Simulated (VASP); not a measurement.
Here is the system:

```xyz
3
Lattice="0.0000 2.5105 2.5105 2.5105 0.0000 2.5105 2.5105 2.5105 0.0000" Properties=species:S:1:pos:R:3 pbc="T T T"
Hf     0.0000     0.0000     0.0000
O      1.2552     1.2552     1.2552
O      3.7657     3.7657     3.7657
```

Computed with PBEsol GGA, VASP's PBE PAW potentials (set 64) (plane waves; VASP 6.6.1). Run with 600 eV cut-off, 10×10×10 Γ-centred mesh, Gaussian smearing of 0.050 eV, potentials Hf_pv O.

Unless said otherwise, spin-orbit coupling is left out, though it shifts the bands of the heavy elements here.

Each row applies one change to this cell, which was relaxed at other settings and keeps the small stress of the first row; at a fixed cut-off the stress holds a Pulay part, so it need not integrate to ΔE exactly. Stress is in GPa, positive when the cell is compressed; gaps are those on the k-mesh, and 0.00 means metallic.

| change | ΔE (meV/atom) | σxx | σyy | σzz | largest shear component, with its sign (GPa) | largest force (eV/Å) | gap (eV) |
|---|---|---|---|---|---|---|---|
| none | 0.0 | -0.34 | -0.34 | -0.34 | 0.00 | 0.000 | 3.75 |
| isotropic strain of +0.5 % | 1.9 | -4.27 | -4.27 | -4.27 | 0.00 | 0.000 | 3.71 |
| isotropic strain of -0.5 % | 2.1 | 3.87 | 3.87 | 3.87 | 0.00 | 0.000 | 3.79 |
| isotropic strain of +1.0 % | 7.6 | -7.94 | -7.94 | -7.94 | 0.00 | 0.000 | 3.67 |
| isotropic strain of -1.0 % | 8.5 | 8.38 | 8.38 | 8.38 | 0.00 | 0.000 | 3.82 |
| isotropic strain of +1.5 % | 17.0 | -11.35 | -11.35 | -11.35 | 0.00 | 0.000 | 3.63 |
| isotropic strain of -1.5 % | 19.3 | 13.21 | 13.21 | 13.21 | 0.00 | 0.000 | 3.86 |
| isotropic strain of +2.0 % | … | … | … | … | … | … | … |
| isotropic strain of -2.0 % | 34.8 | 18.38 | 18.38 | 18.38 | 0.00 | 0.000 | 3.90 |
| isotropic strain of +2.5 % | 46.0 | -17.48 | -17.48 | -17.48 | 0.00 | 0.000 | 3.56 |
| isotropic strain of -2.5 % | 55.2 | 23.90 | 23.90 | 23.90 | 0.00 | 0.000 | 3.94 |
| isotropic strain of +3.0 % | … | … | … | … | … | … | … |
| isotropic strain of -3.0 % | 80.7 | 29.80 | 29.80 | 29.80 | 0.00 | 0.000 | 3.98 |

### Question
Fill in the missing entries.

### Answer

- isotropic strain of +3.0 %, ΔE (meV/atom): 65.2
- isotropic strain of +3.0 %, σxx: -20.23
- isotropic strain of +3.0 %, σyy: -20.23
- isotropic strain of +3.0 %, σzz: -20.23
- isotropic strain of +3.0 %, largest shear component, with its sign (GPa): 0.00
- isotropic strain of +3.0 %, largest force (eV/Å): 0.000
- isotropic strain of +3.0 %, gap (eV): 3.52
- isotropic strain of +2.0 %, ΔE (meV/atom): 29.8
- isotropic strain of +2.0 %, σxx: -14.53
- isotropic strain of +2.0 %, σyy: -14.53
- isotropic strain of +2.0 %, σzz: -14.53
- isotropic strain of +2.0 %, largest shear component, with its sign (GPa): 0.00
- isotropic strain of +2.0 %, largest force (eV/Å): 0.000
- isotropic strain of +2.0 %, gap (eV): 3.59

Failed runs are left out, and for metals the shear rows, which the mesh's noise covers.

The compound is HfO2 in the fluorite structure, the high-temperature cubic form, which is unstable at 0 K; the monoclinic form is the stable one.
